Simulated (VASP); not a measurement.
# A VASP study of CaHf (RPBE): structure first, properties next

What structure does CaHf take at this level, and what are its properties? The steps: relaxing cell and atoms (RPBE), second relaxation, single point with fields (RPBE), bands along the symmetry lines (RPBE), total and projected DOS (RPBE), volume scan with RPBE, fit for RPBE, bands along the symmetry lines (RPBE + SOC) and band structure (RPBE), changed input. The cell is invented: it takes the structure of COD entry 1522699, ZrHg (space group 123 there), with all of its atoms replaced by other elements, volume scaled by an estimate. It may not be a known or stable phase.

Program: VASP 6.6.1. Level of theory: RPBE; plane waves and PAW (Hf_pv, Ca_sv), in the first sound run; inputs show where later runs differ. Results are calculated unless marked as measured.

### Step 1. Starting point

Before any relaxation, the start is as follows. Symmetry: P4/mmm, No. 123, tetragonal system. The conventional cell has a = 3.479 Å, b = 3.479 Å, c = 4.610 Å, α = 90.00°, β = 90.00°, γ = 90.00°. Nearest to Hf lie 8 Ca at 3.37 Å and 4 Hf at 3.48 Å. Ca has 8 Hf at 3.37 Å and 4 Ca at 3.48 Å nearest. It derives from ZrHg. it takes the structure of COD entry 1522699, ZrHg (space group 123 there), with all of its atoms replaced by other elements, volume scaled by an estimate. Farther neighbours are not listed.

### Step 2. Relaxing cell and atoms (RPBE)

The start need not lie at this functional's minimum. ISIF = 3 frees volume, shape and positions, and EDIFFG sets the threshold on forces and stress at which the search stops. RPBE by itself binds more weakly than PBE and expands cells.

The input, INCAR:

```
SYSTEM = CaHf
PREC = Accurate
ENCUT = 400
EDIFF = 1E-06
NELM = 100
ISMEAR = 1
SIGMA = 0.2
LREAL = .FALSE.
ALGO = Normal
GGA = RP
LORBIT = 11
LWAVE = .FALSE.
LCHARG = .FALSE.
IBRION = 2
NSW = 60
ISIF = 3
EDIFFG = -0.01
```

The input, POSCAR:

```
CaHf
1.0
    3.4793020000      0.0000000000      0.0000000000
    0.0000000000      3.4793020000      0.0000000000
    0.0000000000      0.0000000000      4.6103240000
Hf Ca
1 1
Direct
    0.5000000000      0.5000000000      0.5000000000
    0.0000000000      0.0000000000      0.0000000000
```

The input, KPOINTS:

```
Automatic mesh
0
Gamma
8 8 6
0 0 0
```

The projector-augmented-wave data sets are Hf_pv and Ca_sv (PBE family, release 64).

Started as:

```console
$ mpirun -np 1 vasp_std
```

The program printed:

```text
[banner, memory and clock lines left out]
running    1 mpi-ranks, on    1 nodes
 distrk:  each k-point on    1 cores,    1 groups
 distr:  one band on    1 cores,    1 groups

 POSCAR found type information on POSCAR HfCa
 POSCAR found :  2 types and       2 ions
|                                                                             |
|               ----> ADVICE to this user running VASP <----                  |
|                                                                             |
|     You enforced a specific xc type in the INCAR file but a different       |
|     [... a line on the potential file left out ...]
|     I HOPE YOU KNOW WHAT YOU ARE DOING!                                     |
|                                                                             |

 LDA part: xc-table for (Slater+PW92), standard interpolation
 POSCAR, INCAR and KPOINTS ok, starting setup
 FFT: planning ... GRIDC
 FFT: planning ... GRID_SOFT
 FFT: planning ... GRID
 WAVECAR not read
 entering main loop
       N       E                     dE             d eps       ncg     rms          rms(c)
DAV:   1     0.972360923697E+02    0.97236E+02   -0.95335E+03  1680   0.112E+03
DAV:   2    -0.733393505556E+01   -0.10457E+03   -0.10358E+03  1968   0.294E+02
DAV:   3    -0.108705206770E+02   -0.35366E+01   -0.34154E+01  2890   0.426E+01
DAV:   4    -0.109519191889E+02   -0.81399E-01   -0.81265E-01  2284   0.584E+00
DAV:   5    -0.109542661104E+02   -0.23469E-02   -0.23467E-02  2674   0.727E-01    0.285E+01
DAV:   6    -0.994425853159E+01    0.10100E+01   -0.62671E+00  2074   0.100E+01    0.179E+01
DAV:   7    -0.987864469482E+01    0.65614E-01   -0.45686E-01  1986   0.414E+00    0.547E+00
DAV:   8    -0.987908197799E+01   -0.43728E-03   -0.28287E-02  2378   0.121E+00    0.970E-01
DAV:   9    -0.987676560399E+01    0.23164E-02   -0.99943E-03  2144   0.518E-01    0.166E-01
DAV:  10    -0.987679539078E+01   -0.29787E-04   -0.40895E-04  2462   0.122E-01    0.646E-02
DAV:  11    -0.987681241110E+01   -0.17020E-04   -0.75018E-05  2282   0.810E-02    0.377E-02
DAV:  12    -0.987681175906E+01    0.65204E-06   -0.91515E-06  2260   0.207E-02
   1 F= -.98768118E+01 E0= -.98767741E+01  d E =-.987681E+01
 curvature:   0.00 expect dE= 0.000E+00 dE for cont linesearch  0.000E+00
 trial: gam= 0.00000 g(F)=  0.000E+00 g(S)=  0.833E-01 ort = 0.000E+00 (trialstep = 0.100E+01)
 search vector abs. value=  0.833E-01
 bond charge predicted
       N       E                     dE             d eps       ncg     rms          rms(c)
DAV:   1    -0.102404387943E+02   -0.36363E+00   -0.13696E+01  1680   0.361E+01    0.383E+00
DAV:   2    -0.100264008649E+02    0.21404E+00   -0.76787E-01  2336   0.713E+00    0.201E+00
DAV:   3    -0.994235164318E+01    0.84049E-01   -0.18665E-01  2754   0.353E+00    0.648E-01
DAV:   4    -0.993981334432E+01    0.25383E-02   -0.41268E-02  2864   0.111E+00    0.367E-01
DAV:   5    -0.994125465053E+01   -0.14413E-02   -0.28063E-03  2432   0.348E-01    0.218E-01
DAV:   6    -0.994198065536E+01   -0.72600E-03   -0.18995E-03  2886   0.264E-01    0.369E-02
DAV:   7    -0.994197315336E+01    0.75020E-05   -0.63060E-05  2222   0.605E-02    0.101E-02
DAV:   8    -0.994197209781E+01    0.10556E-05   -0.82700E-06  2338   0.234E-02    0.594E-03
DAV:   9    -0.994197035823E+01    0.17396E-05   -0.12540E-06  1332   0.115E-02    0.287E-03
DAV:  10    -0.994197097556E+01   -0.61734E-06   -0.26128E-07   936   0.422E-03
   2 F= -.99419710E+01 E0= -.99421705E+01  d E =-.651592E-01
[...]
3 F= -.99711278E+01 E0= -.99714375E+01  d E =-.943160E-01
[...]
4 F= -.10009081E+02 E0= -.10009059E+02  d E =-.379533E-01
[...]
5 F= -.10027393E+02 E0= -.10026020E+02  d E =-.562648E-01
[...]
6 F= -.10030751E+02 E0= -.10029148E+02  d E =-.596234E-01
[...]
7 F= -.10046031E+02 E0= -.10044568E+02  d E =-.152798E-01
 trial-energy change:   -0.015280  1 .order   -0.015180   -0.024319   -0.006041
 step:   0.9087(harm=  0.9182)  dis= 0.00000  next Energy=   -10.046991 (dE=-0.162E-01)
 bond charge predicted
       N       E                     dE             d eps       ncg     rms          rms(c)
DAV:   1    -0.100606124487E+02   -0.14581E-01   -0.40418E-01  1710   0.645E+00    0.837E-01
DAV:   2    -0.100503247066E+02    0.10288E-01   -0.37411E-02  1956   0.162E+00    0.406E-01
DAV:   3    -0.100470002000E+02    0.33245E-02   -0.72919E-03  2346   0.725E-01    0.127E-01
DAV:   4    -0.100468598338E+02    0.14037E-03   -0.34941E-03  2652   0.334E-01    0.810E-02
DAV:   5    -0.100469286772E+02   -0.68843E-04   -0.14267E-04  1974   0.907E-02    0.563E-02
DAV:   6    -0.100470358922E+02   -0.10721E-03   -0.16978E-04  2824   0.566E-02    0.257E-02
DAV:   7    -0.100470431140E+02   -0.72219E-05   -0.11486E-05  2036   0.276E-02    0.832E-03
DAV:   8    -0.100470424355E+02    0.67854E-06   -0.52454E-07   990   0.634E-03
   8 F= -.10047042E+02 E0= -.10045651E+02  d E =-.162912E-01
 curvature:  -0.49 expect dE=-0.587E-05 dE for cont linesearch -0.505E-06
 trial: gam=-0.00923 g(F)=  0.543E-65 g(S)=  0.121E-04 ort = 0.197E-03 (trialstep = 0.734E+00)
 search vector abs. value=  0.116E-04
 reached required accuracy - stopping structural energy minimisation
```

Wall time 3 min (1 MPI rank of AMD EPYC 7R43, shared host); peak memory 0.15 GiB.

Lines that name or quote the potential files are left out of all logs, and their timing lines are given in words.

OUTCAR, selected parts (step 2):

```text
ion  position               nearest neighbor table
   1  0.500  0.500  0.500-   2 3.37   2 3.37   2 3.37   2 3.37   2 3.37   2 3.37   2 3.37   2 3.37

  LATTYP: Found a simple tetragonal cell.
 ALAT       =     3.4793020000
 C/A-ratio  =     1.3250715230

 Subroutine GETGRP returns: Found 16 space group operations
 (whereof 16 operations were pure point group operations)

The static configuration has the point symmetry D_4h.

 Found     60 irreducible k-points:

   k-points           NKPTS =     60   k-points in BZ     NKDIM =     60   number of bands    NBANDS=     14

   dimension x,y,z NGX =    24 NGY =   24 NGZ =   30
   dimension x,y,z NGXF=    48 NGYF=   48 NGZF=   60

   ENCUT  =  400.0 eV  29.40 Ry    5.42 a.u.   5.67  5.67  7.52*2*pi/ulx,y,z

   NELECT =      20.0000    total number of electrons

 k-points in reciprocal lattice and weights: Automatic mesh
   0.00000000  0.00000000  0.00000000       0.003
   0.12500000  0.00000000  0.00000000       0.010
   0.25000000  0.00000000  0.00000000       0.010
   0.37500000  0.00000000  0.00000000       0.010
   0.50000000  0.00000000  0.00000000       0.005
   0.12500000  0.12500000  0.00000000       0.010
   0.25000000  0.12500000  0.00000000       0.021
   0.37500000  0.12500000  0.00000000       0.021
   0.50000000  0.12500000  0.00000000       0.010
[...]
0.50000000  0.37500000  0.50000000       0.010
   0.50000000  0.50000000  0.50000000       0.003

 average (electrostatic) potential at core
       1 -39.6609       2 -46.3085

 E-fermi :   3.3827

 k-point     1 :       0.0000    0.0000    0.0000
  band No.  band energies     occupation
    ...
      6     -18.2888      2.00000
      7     -18.2888      2.00000
      8      -2.1251      2.00000
      9       1.5934      2.00000
     10       2.6581      2.00000
     11       4.2124     -0.00000
     12       5.5995     -0.00000
     13       5.7866     -0.00000
     14       5.7866     -0.00000

 k-point     2 :       0.1250    0.0000    0.0000
  band No.  band energies     occupation
    ...
      6     -18.3489      2.00000
      7     -18.2836      2.00000
      8      -1.8339      2.00000
      9       1.8367      2.00000
     10       2.8149      2.00045
     11       3.9677     -0.00028
     12       5.5144     -0.00000
     13       5.7134     -0.00000
     14       5.8885     -0.00000

 k-point     3 :       0.2500    0.0000    0.0000
  band No.  band energies     occupation
    ...
      6     -18.3393      2.00000
      7     -18.2712      2.00000
      8      -1.0282      2.00000
      9       2.4302      2.00000
     10       3.1253      2.06981
     11       3.4681      0.34544
     12       4.9129     -0.00000
     13       5.7656     -0.00000
     14       6.1669     -0.00000

  Total       -0.0151613     -0.0151613      0.0064619      0.0000000      0.0000000      0.0000000
  in kB       -0.4205236     -0.4205236      0.1792310      0.0000000      0.0000000      0.0000000
  external PRESSURE =      -0.2206054 kB  Pullay stress =       0.0000000 kB

  energy-cutoff  :      400.00
  volume of cell :       57.76
      direct lattice vectors                 reciprocal lattice vectors
     3.295271510  0.000000000 -0.000000000     0.303465131 -0.000000000 -0.000000000
     0.000000000  3.295271510 -0.000000000     0.000000000  0.303465131  0.000000000
     0.000000000  0.000000000  5.319529382     0.000000000  0.000000000  0.187986554

 POSITION                                       TOTAL-FORCE (eV/Angst)
 -----------------------------------------------------------------------------------
      1.64764      1.64764      2.65976        -0.000000      0.000000      0.000000
      0.00000      0.00000     -0.00000         0.000000      0.000000      0.000000
 -----------------------------------------------------------------------------------
    total drift:                                0.000000      0.000000     -0.000000

  FREE ENERGIE OF THE ION-ELECTRON SYSTEM (eV)
  ---------------------------------------------------
  free  energy   TOTEN  =       -10.0470424355 eV

  energy  without entropy=      -10.0428675469  energy(sigma->0) =      -10.04565081

 reached required accuracy - stopping structural energy minimisation

 total charge
# of ion       s       p       d       tot
------------------------------------------
    1        0.394   6.205   1.399   7.998
    2        2.086   5.846   0.267   8.200
--------------------------------------------------
tot          2.480  12.051   1.666  16.197

[... 3 further parts left out ...]
```

CONTCAR:

```
CaHf
   1.00000000000000
     3.2952715100761365    0.0000000000000000   -0.0000000000000000
     0.0000000000000000    3.2952715100761365   -0.0000000000000000
     0.0000000000000000    0.0000000000000000    5.3195293822926599
  Hf              Ca
     1     1
Direct
     0.5000000000000000    0.5000000000000000    0.5000000000000000
     0.0000000000000000    0.0000000000000000    0.0000000000000000
```

The k-mesh is coarse for a metal. Harder data sets than Hf_pv exist (the GW ones), and pressures, volumes and forces can shift noticeably with them. The PAW data sets were made with PBE, which is usual practice but a small mismatch for other functionals. The run keeps the 16 symmetry operations of its start, so it cannot find a distortion of lower symmetry.

Step by step:

```csv
step,energy less that of the first step (eV),largest force (eV/Å),pressure (GPa),volume (Å³)
1,0.0000,0.0000,1.79,55.81
2,-0.0652,0.0000,-0.18,58.33
3,-0.0943,0.0000,-2.51,61.90
4,-0.1323,0.0000,-2.28,61.32
5,-0.1506,0.0000,-2.02,60.72
6,-0.1539,0.0000,-1.84,60.39
7,-0.1692,0.0000,-0.48,58.39
8,-0.1702,0.0000,-0.02,57.76
```

```csv
cell as run,before,after,change
a (Å),3.479,3.295,-5.3 %
b (Å),3.479,3.295,-5.3 %
c (Å),4.610,5.320,+15.4 %
volume (Å³/atom),27.91,28.88,+3.5 %
```

The relaxed structure:

```xyz
2
Lattice="3.2953 0.0000 0.0000 0.0000 3.2953 0.0000 0.0000 0.0000 5.3195" Properties=species:S:1:pos:R:3 pbc="T T T"
Hf    1.6476    1.6476    2.6598
Ca    0.0000    0.0000    0.0000
```

This step gave:

- electrons: 20
- bands: 14
- irreducible k-points: 60
- symmetry operations: 16
- free energy (TOTEN): -10.05 eV
- energy at zero smearing: -10.05 eV
- Fermi energy: 3.383 eV
- pressure: -0.02206 GPa
- metallic: yes
- SCF cycles over all ionic steps: 72

It ends with forces that vanish by symmetry and a pressure of -0.02 GPa.

(Continued in part 2 of 5.)

[Lines on the potential files, build, host, timing and source positions are cut from VASP's logs without a mark.]

[Logs are printed without paths, hosts, clocks, repeated set-up lines and the standing remarks that a program may print on its own settings, such as how far it seeks lower states.]

[Hosts, paths, dates, database ids (printed as entryN), source tags and the programs' standing remarks are cut or masked in the printed files.]

[A measured line is paired with the nearest computed mode of its activity, which favours agreement.]

[In band tables of VASP the shares of atoms and orbitals are scaled to a sum of 1 inside the atoms' spheres.]
